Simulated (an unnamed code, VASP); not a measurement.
## Cross-check of SnSO between VASP and the unnamed code

Aim: how closely do two programs agree when they are given the same cell, functional and k mesh? The cell is taken from a series of runs on this material, whose earlier steps may have relaxed, scaled, displaced or heated it; both programs get it as it stands.

Program: the unnamed code. Level of theory: plane waves, with VASP 6.6.1 beside it; PBE and PBE, spin-orbit coupling. Results are calculated unless marked as measured.

## (1) Set-up

The cell holds 3 atoms: 1 Sn, 1 O and 1 S. Cell: a = 3.463 Å, b = 3.463 Å, c = 28.200 Å, α = 90.0°, β = 90.0°, γ = 120.0°. Vacuum lies along c.

## (2) VASP: single point, PBE

With cell and atoms fixed, the geometry can't cause a difference; cores, projectors, grids and the points listed under the comparison can.

Lines of VASP's logs that name or quote its potential files are left out.

INCAR

```
SYSTEM = SnSO
PREC = Accurate
ENCUT = 520
EDIFF = 1E-06
NELM = 120
ISMEAR = -1
SIGMA = 0.02
LREAL = .FALSE.
ALGO = Normal
GGA = PE
NBANDS = 19
LORBIT = 11
LWAVE = .FALSE.
LCHARG = .FALSE.
ISIF = 2
LDIPOL = .TRUE.
IDIPOL = 3
DIPOL = 0.5 0.5 0.504
LVHAR = .TRUE.
LASPH = .TRUE.
GGA_COMPAT = .FALSE.
EFERMI = MIDGAP
NELMDL = -8
KPAR = 2
```

POSCAR

```
SnSO
1.0
    3.4627542036      0.0000000000      0.0000000000
   -1.7313771018      2.9988331074      0.0000000000
    0.0000000000      0.0000000000     28.2000000000
Sn O S
1 1 1
Direct
    0.0000000000      0.0000000000      0.5105366103
    0.3333333333      0.6666666667      0.5439475184
    0.6666666667      0.3333333333      0.4560524816
```

KPOINTS

```
Automatic mesh
0
Gamma
6 6 1
0 0 0
```

The projector-augmented-wave data sets are Sn_d, O and S (PBE family, release 64).

Command:

```bash
mpirun -np 2 vasp_std
```

Numbers of over 12 decimals in the logs are rounded to 6 here.

What it wrote:

```text
[banner, memory and clock lines left out]
running    2 mpi-ranks, on    1 nodes
 distrk:  each k-point on    1 cores,    2 groups
 distr:  one band on    1 cores,    1 groups

 POSCAR found type information on POSCAR SnO S
 POSCAR found :  3 types and       3 ions
 LDA part: xc-table for (Slater+PW92), standard interpolation
 POSCAR, INCAR and KPOINTS ok, starting setup
 FFT: planning ... GRIDC
 FFT: planning ... GRID_SOFT
 FFT: planning ... GRID
 WAVECAR not read
 entering main loop
       N       E                     dE             d eps       ncg     rms          rms(c)
DAV:   1     0.206711451301E+03    0.20671E+03   -0.10869E+04   314   0.106E+03
DAV:   2     0.137678240575E+02   -0.19294E+03   -0.18725E+03   358   0.243E+02
DAV:   3    -0.162098413166E+02   -0.29978E+02   -0.29859E+02   331   0.114E+02
DAV:   4    -0.171595163893E+02   -0.94968E+00   -0.94838E+00   369   0.241E+01
DAV:   5    -0.171758792703E+02   -0.16363E-01   -0.16359E-01   368   0.339E+00
DAV:   6    -0.171764672914E+02   -0.58802E-03   -0.58800E-03   390   0.565E-01
DAV:   7    -0.171764969266E+02   -0.29635E-04   -0.29635E-04   384   0.107E-01
DAV:   8    -0.171764971340E+02   -0.20733E-06   -0.20730E-06   339   0.975E-03    0.104E+01
DAV:   9    -0.154039694480E+02    0.17725E+01   -0.11049E+01   411   0.450E+01    0.576E+00
DAV:  10    -0.152160826268E+02    0.18789E+00   -0.23369E+00   337   0.986E+00    0.380E+00
DAV:  11    -0.152060223395E+02    0.10060E-01   -0.39511E-01   328   0.439E+00    0.972E-01
DAV:  12    -0.152067345990E+02   -0.71226E-03   -0.31524E-02   339   0.130E+00    0.576E-01
DAV:  13    -0.152064108077E+02    0.32379E-03   -0.49391E-03   357   0.575E-01    0.226E-01
DAV:  14    -0.152064033303E+02    0.74775E-05   -0.89254E-04   334   0.193E-01    0.836E-02
[...]
DAV:  19    -0.152067231676E+02   -0.13022E-03   -0.17941E-05   314   0.175E-02    0.710E-03
DAV:  20    -0.152067261660E+02   -0.29983E-05   -0.57178E-07   326   0.510E-03    0.301E-03
DAV:  21    -0.152067440401E+02   -0.17874E-04   -0.20578E-07   266   0.378E-03    0.746E-04
DAV:  22    -0.152067555457E+02   -0.11506E-04   -0.26766E-07   283   0.205E-03    0.882E-04
DAV:  23    -0.152067654699E+02   -0.99242E-05   -0.29444E-07   272   0.294E-03    0.142E-03
DAV:  24    -0.152067673308E+02   -0.18609E-05   -0.41685E-08   299   0.123E-03    0.538E-04
DAV:  25    -0.152067690194E+02   -0.16886E-05   -0.35484E-08   277   0.750E-04    0.379E-04
DAV:  26    -0.152067695126E+02   -0.49314E-06   -0.36099E-09   275   0.453E-04
   1 F= -.15206770E+02 E0= -.15206770E+02  d E =-.664271E-10
```

From OUTCAR (step 2):

```text
ion  position               nearest neighbor table
   1  0.000  0.000  0.511-   2 2.21   2 2.21   2 2.21   3 2.52   3 2.52   3 2.52
   2  0.333  0.667  0.544-   1 2.21   1 2.21   1 2.21
   3  0.667  0.333  0.456-   1 2.52   1 2.52   1 2.52

  LATTYP: Found a hexagonal cell.
 ALAT       =     3.4627542036
 C/A-ratio  =     8.1438064448

 Subroutine GETGRP returns: Found  6 space group operations
 (whereof  6 operations were pure point group operations)

The static configuration has the point symmetry C_3v.

 Found      7 irreducible k-points:

   k-points           NKPTS =      7   k-points in BZ     NKDIM =      7   number of bands    NBANDS=     19

   dimension x,y,z NGX =    28 NGY =   28 NGZ =  210
   dimension x,y,z NGXF=    56 NGYF=   56 NGZF=  420

   ENCUT  =  520.0 eV  38.22 Ry    6.18 a.u.   6.44  6.44 52.43*2*pi/ulx,y,z

   NELECT =      26.0000    total number of electrons

 k-points in reciprocal lattice and weights: Automatic mesh
   0.00000000  0.00000000  0.00000000       0.028
   0.16666667  0.00000000  0.00000000       0.167
   0.33333333  0.00000000  0.00000000       0.167
   0.50000000 -0.00000000  0.00000000       0.083
   0.16666667  0.16666667  0.00000000       0.167
   0.33333333  0.16666667  0.00000000       0.333
   0.33333333  0.33333333  0.00000000       0.056

 dipolmoment           0.000000      0.000000      0.007257 electrons x Angstroem

 average (electrostatic) potential at core
       1-111.0224       2 -79.1258       3 -94.6575

 E-fermi :  -3.8184

 k-point     1 :       0.0000    0.0000    0.0000
  band No.  band energies     occupation
    ...
      9      -6.8860      2.00000
     10      -6.8860      2.00000
     11      -5.8434      2.00000
     12      -4.2346      2.00000
     13      -4.2346      2.00000
     14      -3.4021      0.00000
     15       0.3862      0.00000
     16       1.7144      0.00000
     17       1.9065      0.00000
     18       2.2342      0.00000
    ...

 k-point     2 :       0.1667    0.0000    0.0000
  band No.  band energies     occupation
    ...
      9      -7.5946      2.00000
     10      -7.1617      2.00000
     11      -5.7505      2.00000
     12      -5.5357      2.00000
     13      -4.4571      2.00000
     14      -2.5228      0.00000
     15       0.6461      0.00000
     16       1.9421      0.00000
     17       2.3507      0.00000
     18       2.6159      0.00000
    ...

 k-point     3 :       0.3333    0.0000    0.0000
  band No.  band energies     occupation
    ...
      9      -8.6071      2.00000
     10      -7.6849      2.00000
     11      -6.7026      2.00000
     12      -5.4762      2.00000
     13      -4.7878      2.00000
     14      -2.0265      0.00000
     15       0.3384      0.00000
     16       2.3398      0.00000
     17       3.3900      0.00000
     18       3.7480      0.00000
    ...

  Total        0.0824885      0.0824885     -0.0383431      0.0000000      0.0000000      0.0000000
  in kB        0.4513162      0.4513162     -0.2097853      0.0000000      0.0000000      0.0000000
  external PRESSURE =       0.2309490 kB  Pullay stress =       0.0000000 kB

  energy-cutoff  :      520.00
  volume of cell :      292.84
      direct lattice vectors                 reciprocal lattice vectors
     3.462754204  0.000000000  0.000000000     0.288787463  0.166731519  0.000000000
    -1.731377102  2.998833107  0.000000000     0.000000000  0.333463039  0.000000000
     0.000000000  0.000000000 28.200000000     0.000000000  0.000000000  0.035460993

 POSITION                                       TOTAL-FORCE (eV/Angst)
 -----------------------------------------------------------------------------------
      0.00000      0.00000     14.39713        -0.000000      0.000000     -0.076663
     -0.00000      1.99922     15.33932         0.000000     -0.000000      0.047899
      1.73138      0.99961     12.86068        -0.000000     -0.000000      0.028765
 -----------------------------------------------------------------------------------
    total drift:                                0.000000     -0.000000     -0.000103

  FREE ENERGIE OF THE ION-ELECTRON SYSTEM (eV)
  ---------------------------------------------------
  free  energy   TOTEN  =       -15.2067695126 eV

  energy  without entropy=      -15.2067695125  energy(sigma->0) =      -15.20676951

 vacuum level on the upper side and lower side of the slab         2.193         2.066

 total charge
# of ion       s       p       d       tot
------------------------------------------
    1        0.976   0.981  10.193  12.150
    2        1.577   3.354   0.000   4.931
    3        1.365   2.376   0.000   3.741
--------------------------------------------------
tot          3.918   6.711  10.193  20.821

[... 3 further parts left out ...]
```

## (3) the unnamed code: single point, PBE

The unnamed code runs on its PAW soft_1 files.

The same cell, functional, mesh and smearing now go to the unnamed code, which takes its cutoff from its data sets.

input.yaml

```yaml
crystal:
  lattice:
    - [3.4627542036, 0.0, 0.0]
    - [-1.7313771018, 2.9988331074, 0.0]
    - [0.0, 0.0, 28.2]
  atoms:
    - { symbol: Sn, position: [0.0, 0.0, 0.5105366103] }
    - { symbol: O, position: [0.3333333333, 0.6666666667, 0.5439475184] }
    - { symbol: S, position: [0.6666666667, 0.3333333333, 0.4560524816] }
  periodic: [true, true, false]
kpoints:
  mp_grid: { grid: [6, 6, 1] }
  band_path:
    path:
      - [0, 0, 0]
      - [0.5, 0, 0]
      - [0.3333333333333, 0.3333333333333, 0]
      - [0, 0, 0]
    npoints: 10
hamiltonian:
  xc: pbe
  pseudopotentials: { kind: paw, paw: { folder: soft_1 } }
scf:
  occupations: { method: fermi_dirac, width: 0.02 }
  n_extra_bands: 5
output:
  eigenvalues: true
  write_density: true
  write_potential: true
  elf: true
  volumetric_format: npy
```

Command:

```bash
dft run input.yaml --threads 4 --pin off --max-ram 17510MiB --backend cpu --events-out ev --progress --plain --runs-dir out
```

What it wrote:

```text
scf.n_extra_bands = 5 over 13 filled bands (N_el = 26.0): the run solves 18 bands
Engine: dft, aarch64-unknown-linux-gnu
Pseudopotentials: kind: paw
Pseudopotential: Sn, paw, valence charge 14, recommended cutoff 420 eV (normal), soft_1/Sn.paw
Pseudopotential: O, paw, valence charge 6, recommended cutoff 420 eV (normal), soft_1/O.paw
Pseudopotential: S, paw, valence charge 6, recommended cutoff 420 eV (normal), soft_1/S.paw
Functional definition: PBE
  parameter kappa = 0.804
  parameter beta = 0.066725
  exchange = pbe_x(kappa = kappa, mu = beta*pi^2/3)
  correlation = pbe_c(beta = beta)
Crystal: 3 atoms, lattice volume = 292.835 Å³
Basis set: ecut = 420 eV, 5741 PW (Γ)
Bands: 18, of which v1, the nominal top of the filled ones, is band 13 counted from 1 (12 counted from 0)
Symmetry: 6 space group operations
Space group: P3m1 (ITA 156), of the structure as read, at distance tolerance 6.6e-5 Å
k-points: 7 of 36 (time reversal used)
Non-local potential: Sn, projectors of the file, l = 0: 2, l = 1: 2, l = 2: 2, l = 3: 1
Non-local potential: O, projectors of the file, l = 0: 2, l = 1: 2, l = 2: 1
Non-local potential: S, projectors of the file, l = 0: 2, l = 1: 2, l = 2: 1
PAW form: soft (Blöchl's): semilocal exchange-correlation on the pseudo side does not see the compensation charge
PAW one-centre angular grid: Sn, 590 points (default); XC on 64 Gauss nodes
PAW one-centre angular grid: O, 110 points (default); XC on 64 Gauss nodes
PAW one-centre angular grid: S, 110 points (default); XC on 64 Gauss nodes
Initial density: superposition of atomic densities (neutral atoms: chi_scale 0, normalization atom)
Initial wavefunctions: pseudopotential atomic-orbital guess
Functional: x = pbe(κ = 0.804, μ = 0.219515), c = pbe(β = 0.066725)
SCF iter   1: F=—  HF=-7495.523143 eV  |F-HF|=—  |Δ(HF+E_count)|=         —  Δρ=4.68e-2  dr2=7.49e0  ethr=3.10e-3  ⟨swp⟩=16.6  Hψ=1319  notcnv=0
preconditioner: auto → none  [insulator: Δε(μ)=1.372 eV  Ē_g=17.630 eV  σ=0.020 eV  W_gap=1.00  n_scr=16 (ndim 8)  ℏωp=11.1 eV  f_vac=0.778  D(μ)=0.00/eV (n_scr^D=0)  ε∞_Penn≈1.4]
SCF iter   2: F=—  HF=-7495.299414 eV  |F-HF|=—  |Δ(HF+E_count)|=   2.24e-1  Δρ=5.69e-2  dr2=1.23e1  ethr=3.10e-3  ⟨swp⟩=5.6  Hψ=467  notcnv=0  defer=7
SCF iter   3: F=—  HF=-7493.948855 eV  |F-HF|=—  |Δ(HF+E_count)|=    1.35e0  Δρ=1.40e-2  dr2=2.93e0  ethr=3.10e-3  ⟨swp⟩=5.9  Hψ=443  notcnv=0  defer=6
SCF iter   4: F=—  HF=-7493.600596 eV  |F-HF|=—  |Δ(HF+E_count)|=   3.48e-1  Δρ=8.12e-3  dr2=1.91e-1  ethr=3.10e-3  ⟨swp⟩=3.7  Hψ=220  notcnv=0  defer=6
SCF iter   5: F=—  HF=-7493.587462 eV  |F-HF|=—  |Δ(HF+E_count)|=   1.31e-2  Δρ=3.20e-3  dr2=3.90e-2  ethr=7.35e-4  ⟨swp⟩=4.6  Hψ=350  notcnv=0  defer=6
SCF iter   6: F=—  HF=-7493.581998 eV  |F-HF|=—  |Δ(HF+E_count)|=   5.46e-3  Δρ=1.10e-3  dr2=5.68e-3  ethr=1.50e-4  ⟨swp⟩=4.1  Hψ=275  notcnv=0  defer=6
SCF iter   7: F=—  HF=-7493.581289 eV  |F-HF|=—  |Δ(HF+E_count)|=   7.08e-4  Δρ=2.02e-4  dr2=1.65e-4  ethr=2.19e-5  ⟨swp⟩=3.9  Hψ=260  notcnv=0  defer=6
SCF iter   8: F=—  HF=-7493.581328 eV  |F-HF|=—  |Δ(HF+E_count)|=   3.84e-5  Δρ=4.59e-5  dr2=7.78e-6  ethr=6.35e-7  ⟨swp⟩=3.4  Hψ=267  notcnv=0  defer=6
SCF iter   9: F=—  HF=-7493.581379 eV  |F-HF|=—  |Δ(HF+E_count)|=   5.16e-5  Δρ=1.43e-5  dr2=1.41e-6  ethr=2.99e-8  ⟨swp⟩=3.1  Hψ=266  notcnv=0  defer=6
SCF iter  10: F=—  HF=-7493.581379 eV  |F-HF|=—  |Δ(HF+E_count)|=   1.95e-7  Δρ=4.31e-6  dr2=1.82e-7  ethr=5.42e-9  ⟨swp⟩=2.6  Hψ=217  notcnv=0  defer=6
SCF iter  11: F=-7493.581379 eV  HF=-7493.581379 eV  |F-HF|=2.97e-9  |Δ(HF+E_count)|=   3.41e-8  Δρ=1.23e-6  dr2=3.61e-9  ethr=3.85e-10  ⟨swp⟩=15.3  Hψ=594  notcnv=0
SCF 1 converged in 11 iterations: F = -7493.581379 eV  dr2 = 3.61e-9
  greatest PAW one-centre occupation: 0.994 electrons in one spin orbital (limit 2), on the Sn atom at site 0 (counted from 0), in its partial waves of l = 2
NSCF: frozen V_eff on 31 k-points
WARN: The output density's exchange-correlation potential varies sharply where the density is thin. Do not read a vacuum level from v_tot or v_xc, or from such a field of the output density. On a cell that repeats whose density bears no net charge and no dipole along the vacuum's axis use v_es (v_loc + v_h of the components); under efield.dipole_correction with no amplitude use v_es + v_field, which holds any externa [...]
SCF converged after 11 iterations
Free energy (F): -7493.581379 eV
Harris-Foulkes:  -7493.581379 eV  (|F-HF|=2.97e-9)
Internal energy: -7493.581379 eV  (E = F + TS)
E sigma→0 (E₀):  -7493.581379 eV
Fermi energy:    -5.942325 eV
--- Per-component energies (eV) ---
  E_band       = -474.321706
  E_kinetic    = 441.253049
  E_local      = -36289.032871  (includes V_loc(G=0)·N_el)
  E_nonlocal   = 231.877568
  E_hartree    = 17887.031126
  E_xc         = -284.884034
  E_vxc        = -252.578436  (∫ρ·V_xc dr)
  E_paw        = -5143.145916  (= ΣΔE_a)
  E_vpaw       = -379.905021  (= ΣTr[D̂ρ^β])
  E_aug_tail   = 0.001015  (compensation charges beyond the density's cutoff)
  E_ewald      = 15663.318683
  E_smearing   = -0.000000  (= −TS)
  E_closure    = 0.000000  (closes the sum)
  Σ components = -7493.581379   (vs F -7493.581379, Δ=0.00e0)
--- Band table (eV; the first three rows and the last of 7) ---
  k-point 0: bands = [... 9 lower, -9.0106, -7.9746, -6.3767, -6.3767, -5.5218, -1.7730 (-1.7730°), -0.4259 (-0.4306°), -0.2252, ... 1 higher]
  k-point 1: bands = [... 9 lower, -9.2872, -7.8901, -7.6725, -6.5983, -4.6407, -1.5036 (-1.5035°), -0.1905 (-0.1917°), 0.2080, ... 1 higher]
  k-point 2: bands = [... 9 lower, -9.8118, -8.8375, -7.6090, -6.9280, -4.1490, -1.8036, 0.1937 (0.1937°), 1.2478, ... 1 higher]
  k-point 6: bands = [... 9 lower, -10.3908, -10.0076, -7.8067, -7.3797, -3.4369, -0.3365, 0.5569, 0.7769, ... 1 higher]
  ° read free of the cell's end (the report's vacuum.weakly_bound_levels)
```

Elapsed: 4.2 s, on 4 threads of Arm Neoverse V1, shared host; peak memory 0.48 GiB.

The column dr2 measures how far the density is from self-consistency, as an energy; F and HF (Harris–Foulkes) agree once it is small.

## (4) Differences

Known differences besides the potentials themselves: the unnamed code cuts the interaction across the vacuum, VASP repeats the sheet with a dipole correction (LDIPOL); the cutoff is 420 eV in the unnamed code and 520 eV in VASP. Total energies have different zeros and are not compared.

Compared:

```
              quantity  unnamed  VASP  difference
gap on the k mesh (eV)   0.855  0.833      +0.022
```

A gap on the mesh is an upper bound, since the band edges may lie between its points. Where the cell holds vacuum, a pressure given here is an average over it and none of the material.

(Part 1 of 2 ends here.)

[Lines on the potential files, build, host, timing and source positions are cut from VASP's logs without a mark.]

[Logs are printed without paths, hosts, clocks, repeated set-up lines and the standing remarks that a program may print on its own settings, such as how far it seeks lower states.]

[Hosts, paths, dates, database ids (printed as entryN), source tags and the programs' standing remarks are cut or masked in the printed files.]

[VASP runs that did not converge can be left out without a line of their own.]
